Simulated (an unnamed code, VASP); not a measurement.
Two plane-wave programs on SiSnCl2

```
Si Sn Cl
1.0
     4.08250    0.00000    0.00000
    -2.04125    3.53555    0.00000
     0.00000    0.00000   32.00000
Si Sn Cl
1 1 2
Cartesian
  0.0000 2.3570 16.4167
  2.0413 1.1785 15.5833
  0.0000 2.3570 18.5467
  2.0413 1.1785 13.1733
```

The cell was built by a generator and needn't be a form met in nature.

Alike in both runs: task single point; functional PBE; dispersion D3(BJ); k mesh 6 × 6 × 1; occupations gaussian, width 0.1 eV; no spin polarisation.

|  | VASP | unnamed code |
| --- | --- | --- |
| version | VASP 6.6.1 | unnamed code |
| potentials or method | VASP PAW PBE potentials, release 64 (Si, Sn_d, Cl) | scalar-relativistic, plane waves, PAW |
| plane-wave cutoff (eV) | 520 | 420 |
| valence electrons in the cell | 32 | 32 |

|  | VASP | unnamed code | unnamed code less VASP |
| --- | --- | --- | --- |
| gap on the k mesh at the Fermi level (eV) | 0.96 | 0.96 | -0.006 |
| least direct gap on the mesh (eV) | 0.96 | 0.96 | -0.006 |
| rms of the force components (eV/Å) | 0.518 | 0.508 | -0.0096 |

Atom by atom the forces differ by 0.013 eV/Å (rms over components). The unnamed code warned: «slab_cell_height_set».

Caveats: spin-orbit coupling is left out, which moves the levels of the heavy elements. As with any semilocal functional, this PBE gap is likely too small.

How long it took:

|  | VASP | unnamed code |
| --- | --- | --- |
| wall time | not given | 8.3 s |
| run on | 1 core | 1 thread |
| processor | Intel Xeon Platinum 8259CL (Skylake/Cascade Lake) | Arm Neoverse V1 |
| launch command | `mpirun -np 1 vasp_std > vasp.out` | `dft run input.yaml --threads 1 --pin off --max-ram 3072MiB --backend cpu --events-out ev --progress --plain --runs-dir out` |

Each run was timed once on a host shared with other jobs, which can slow it. A run may also have computed things that aren't shown. The unnamed code was a development build. These times show the scale of the cost.
